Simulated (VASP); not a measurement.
# Lu2Se3 (P6/mmm) in VASP: a series of runs

The runs below take Lu2Se3 through relaxation of cell and atoms, single point, with PBE.

Program: VASP 6.6.1. These are calculated values, not measurements. Logs are shortened: lines on timing, memory, paths and dates and some standing lists are left out, and cuts for length are marked.

## Step 1: The cell of the first run

It takes space group P6/mmm (No. 191, hexagonal). Conventional cell: a = 7.361 Å, b = 7.361 Å, c = 3.678 Å, α = 90.00°, β = 90.00°, γ = 120.00°. Within 3.7 Å of Lu (site symmetry -6m2) lie 6 Se at 2.81 Å and 2 Lu at 3.68 Å. Within 3.7 Å of Se (site symmetry mmm) lie 4 Lu at 2.81 Å and 6 Se at 3.68 Å.

The cell was generated, and may not be a known phase.

## Step 2: Relaxation of cell and atoms, PBE

File INCAR:

```
SYSTEM = Lu2Se3
ALGO = Normal
EDIFF = 1E-6
EDIFFG = -0.04
ENCUT = 600
GGA = PE
IBRION = 2
ISIF = 3
ISMEAR = 0
LASPH = .True.
LCHARG = .False.
LREAL = .False.
LWAVE = .False.
NELM = 100
NSW = 90
PREC = Accurate
SIGMA = 0.1
```

File KPOINTS:

```
k-points
0
Gamma
  3 3 6
  0 0 0
```

File POSCAR:

```
Lu2Se3
1.0
    7.3614500290      0.0000000000      0.0000000000
   -3.6807250145      6.3752027338      0.0000000000
    0.0000000000      0.0000000000      3.6777663812
Lu Se
2 3
Direct
    0.3333333333      0.6666666667      0.0000000000
    0.6666666667      0.3333333333      0.0000000000
    0.5000000000      0.0000000000      0.5000000000
    0.0000000000      0.5000000000      0.5000000000
    0.5000000000      0.5000000000      0.5000000000
```

Potentials or basis: VASP PAW PBE potentials, release 64 (Lu, Se).

Command:

```
cat potpaw_PBE.64/Lu/POTCAR potpaw_PBE.64/Se/POTCAR > POTCAR
mpirun -np 1 vasp_std > vasp.out
```

OUTCAR:

```text
SYSTEM = Lu2Se3
   EDIFF = 1E-6
   EDIFFG = -0.04
   ENCUT = 600
   GGA = PE
   IBRION = 2
   ISIF = 3
   ISMEAR = 0
   LASPH = .True.
   LREAL = .False.
   NELM = 100
   NSW = 90
   PREC = Accurate

 ion  position               nearest neighbor table
   1  0.333  0.667  0.000-   3 2.81   3 2.81   4 2.81   4 2.81   5 2.81   5 2.81
   2  0.667  0.333  0.000-   3 2.81   3 2.81   4 2.81   4 2.81   5 2.81   5 2.81
   3  0.500  0.000  0.500-   1 2.81   2 2.81   1 2.81   2 2.81
   4  0.000  0.500  0.500-   1 2.81   2 2.81   1 2.81   2 2.81
   5  0.500  0.500  0.500-   1 2.81   2 2.81   1 2.81   2 2.81

  LATTYP: Found a hexagonal cell.
 ALAT       =     7.3614500290
 C/A-ratio  =     0.4995980910

  Lattice vectors:

 A1 = (   7.3614500290,   0.0000000000,   0.0000000000)
 A2 = (  -3.6807250145,   6.3752027338,   0.0000000000)
 A3 = (   0.0000000000,   0.0000000000,   3.6777663812)

Analysis of symmetry for initial positions (statically):
=====================================================================
 Subroutine PRICEL returns:
 Original cell was already a primitive cell.

 Routine SETGRP: Setting up the symmetry group for a
 hexagonal supercell.

 Subroutine GETGRP returns: Found 24 space group operations
 (whereof 24 operations were pure point group operations)
 out of a pool of 24 trial point group operations.

The static configuration has the point symmetry D_6h.

Analysis of symmetry for dynamics (positions and initial velocities):
=====================================================================
 Subroutine PRICEL returns:
 Original cell was already a primitive cell.

 Routine SETGRP: Setting up the symmetry group for a
 hexagonal supercell.

 Subroutine GETGRP returns: Found 24 space group operations
 (whereof 24 operations were pure point group operations)
 out of a pool of 24 trial point group operations.

The dynamic configuration has the point symmetry D_6h.

 Subroutine INISYM returns: Found 24 space group operations
 (whereof 24 operations are pure point group operations),
[... 147 lines left out ...]
  Total        0.1219877      0.1219877     -0.3630170      0.0000000     -0.0000000      0.0000000
  in kB        1.1323613      1.1323613     -3.3697376      0.0000000     -0.0000000      0.0000000
  external PRESSURE =      -0.3683383 kB  Pullay stress =       0.0000000 kB

 VOLUME and BASIS-vectors are now :
 -----------------------------------------------------------------------------
  energy-cutoff  :      600.00
  volume of cell :      172.60
      direct lattice vectors                 reciprocal lattice vectors
     7.361450029  0.000000000  0.000000000     0.135842802  0.078428878  0.000000000
    -3.680725015  6.375202734  0.000000000     0.000000000  0.156857757  0.000000000
     0.000000000  0.000000000  3.677766381     0.000000000  0.000000000  0.271904166

 POSITION                                       TOTAL-FORCE (eV/Angst)
 -----------------------------------------------------------------------------------
     -0.00000      4.25014      0.00000         0.000000      0.000000      0.000000
      3.68073      2.12507      0.00000        -0.000000      0.000000      0.000000
      3.68073      0.00000      1.83888        -0.000000      0.000000      0.000000
     -1.84036      3.18760      1.83888        -0.000000      0.000000      0.000000
      1.84036      3.18760      1.83888         0.000000      0.000000      0.000000
 -----------------------------------------------------------------------------------
    total drift:                                0.000000      0.000000     -0.000000

  FREE ENERGIE OF THE ION-ELECTRON SYSTEM (eV)
  ---------------------------------------------------
  free  energy   TOTEN  =       -27.5685392852 eV

  energy  without entropy=      -27.5661181372  energy(sigma->0) =      -27.56732871

--------------------------------------- Ionic step        2  -------------------------------------------

 number of electron      67.9999990 magnetization

 Free energy of the ion-electron system (eV)
  ---------------------------------------------------
  ext. energy  EPLUGINS =         0.00000000
  ---------------------------------------------------
  free energy    TOTEN  =       -27.56915109 eV

  energy without entropy =      -27.56675529  energy(sigma->0) =      -27.56795319

 E-fermi :   0.9140     XC(G=0):  -7.9896

 val. band max:        0.8844155143   @ k =   0.0000   0.0000   0.0000
 cond. band min:       0.9299434857   @ k =   0.0000   0.0000   0.5000
 fundamental gap:      0.0455279714
 Fermi energy:         0.9140127600

 k-point     1 :       0.0000    0.0000    0.0000
  band No.  band energies     occupation
      1     -55.6447      2.00000
      2     -55.6440      2.00000
      3     -26.3700      2.00000
      4     -26.3700      2.00000
      5     -26.3345      2.00000
      6     -26.3345      2.00000
[... 505 lines left out ...]
     39       5.2889      0.00000
     40       5.2892      0.00000

------------------------ aborting loop because EDIFF is reached ----------------------------------------

  FORCE on cell =-STRESS in cart. coord.  units (eV):
  Direction    XX          YY          ZZ          XY          YZ          ZX
  --------------------------------------------------------------------------------------
  -------------------------------------------------------------------------------------
  Total       -0.0666345     -0.0666345     -0.0352675      0.0000000      0.0000000      0.0000000
  in kB       -0.6192562     -0.6192562     -0.3277528      0.0000000      0.0000000      0.0000000
  external PRESSURE =      -0.5220884 kB  Pullay stress =       0.0000000 kB

 VOLUME and BASIS-vectors are now :
 -----------------------------------------------------------------------------
  energy-cutoff  :      600.00
  volume of cell :      172.40
      direct lattice vectors                 reciprocal lattice vectors
     7.370114469  0.000000000  0.000000000     0.135683103  0.078336676  0.000000000
    -3.685057234  6.382706359 -0.000000000     0.000000000  0.156673352  0.000000000
     0.000000000 -0.000000000  3.664884706     0.000000000  0.000000000  0.272859880

 POSITION                                       TOTAL-FORCE (eV/Angst)
 -----------------------------------------------------------------------------------
     -0.00000      4.25514     -0.00000         0.000000      0.000000      0.000000
      3.68506      2.12757     -0.00000        -0.000000      0.000000     -0.000000
      3.68506     -0.00000      1.83244         0.000000     -0.000000     -0.000000
      5.52759      3.19135      1.83244         0.000000     -0.000000     -0.000000
      1.84253      3.19135      1.83244         0.000000     -0.000000     -0.000000
 -----------------------------------------------------------------------------------
    total drift:                                0.000000      0.000000     -0.000000

  FREE ENERGIE OF THE ION-ELECTRON SYSTEM (eV)
  ---------------------------------------------------
  free  energy   TOTEN  =       -27.5691510890 eV

  energy  without entropy=      -27.5667552880  energy(sigma->0) =      -27.56795319

 reached required accuracy - stopping structural energy minimisation
```

Wall time 2.2 min (1 thread of AMD EPYC 9R45 (Zen 5), shared host); peak memory 0.35 GiB.

Results:

| Item | Value |
| --- | --- |
| Free energy | -27.5692 eV |
| Relaxed volume | 34.48 Å³/atom |
| Relaxed cell | a = 7.370 Å, b = 7.370 Å, c = 3.665 Å, α = 90.00°, β = 90.00°, γ = 120.00° |
| Space group after relaxing (to 0.1 Å) | P6/mmm (No. 191) |
| Energy gained by relaxing | 0.1 meV/atom |
| Ionic steps | 2 |
| Pressure after relaxing | -0.1 GPa |
| Band gap on the k mesh | zero (bands 34 and 35 overlap by 0.05 eV) |

Step by step:
```csv
step,energy change (eV),largest force (eV/Å),pressure (GPa),volume (Å³)
1,0.0000,0.0000,-0.04,172.60
2,-0.0006,0.0000,-0.05,172.40
```

Final structure:
```yaml
crystal:
  lattice:
    - [7.37011, 0.00000, 0.00000]
    - [-3.68506, 6.38271, 0.00000]
    - [0.00000, 0.00000, 3.66488]
  atoms:
    - { symbol: Lu, position: [0.33333, 0.66667, 0.00000] }
    - { symbol: Lu, position: [0.66667, 0.33333, 0.00000] }
    - { symbol: Se, position: [0.50000, 0.00000, 0.50000] }
    - { symbol: Se, position: [0.00000, 0.50000, 0.50000] }
    - { symbol: Se, position: [0.50000, 0.50000, 0.50000] }
```

Levels at points of the mesh, in eV from the Fermi level:
```csv
k point,band 31,band 32,band 33,band 34,band 35,band 36,band 37,band 38
"(0.00, 0.00, 0.00)",-1.41,-1.41,-0.87,-0.50,-0.03,2.35,2.35,2.63
"(0.00, 0.00, 0.50)",-3.53,-0.80,-0.80,0.02,2.02,2.02,2.10,3.29
```

Caveat: semilocal functionals underestimate gaps, and a narrow one can read as zero; spin-orbit coupling is left out, which moves the levels of the heavy elements.

## Step 3: Single point, PBE

File INCAR:

```
  PREC = Accurate
  ENCUT = 520
  EDIFF = 1E-6
  ISMEAR = 0
  SIGMA = 0.1
  LREAL = False
  LASPH = True
  NELM = 100
  ALGO = Normal
  ISIF = 2
  LWAVE = False
  LCHARG = True
  GGA = PE
  LELF = True
  LVHAR = True
  NBANDS = 42
```

File KPOINTS:

```
regular mesh
0
Gamma
  3 3 4
```

POSCAR is that of step 2.

Potentials or basis: VASP PAW PBE potentials, release 64 (Lu, Se).

Command:

```
cat potpaw_PBE.64/Lu/POTCAR potpaw_PBE.64/Se/POTCAR > POTCAR
mpirun -np 1 vasp_std > vasp.out
```

It took 48 s on 1 thread of AMD EPYC 9R45 (Zen 5), shared host; peak memory 0.27 GiB.

The run converged. Its results:

```
Free energy            : -27.5113 eV
Pressure               : 0.1 GPa
Band gap on the k mesh : zero (bands 34 and 35 overlap by 0.04 eV)
```

Levels at points of the mesh, in eV from the Fermi level:
```tsv
k point	band 30	band 31	band 32	band 33	band 34	band 35	band 36	band 37	band 38	band 39
(0.00, 0.00, 0.00)	-1.76	-1.38	-1.38	-0.91	-0.49	-0.02	2.34	2.34	2.61	2.87
(0.00, 0.00, 0.50)	-3.52	-3.52	-0.80	-0.80	0.02	2.00	2.00	2.09	3.30	3.30
```

Caveat: the k points lie up to 0.43 Å⁻¹ apart; semilocal functionals underestimate gaps, and a narrow one can read as zero; spin-orbit coupling is left out, which moves the levels of the heavy elements.

(Part 1 of 2 ends here.)

The gap in the log of VASP goes by the Fermi energy; the results here count the filled bands.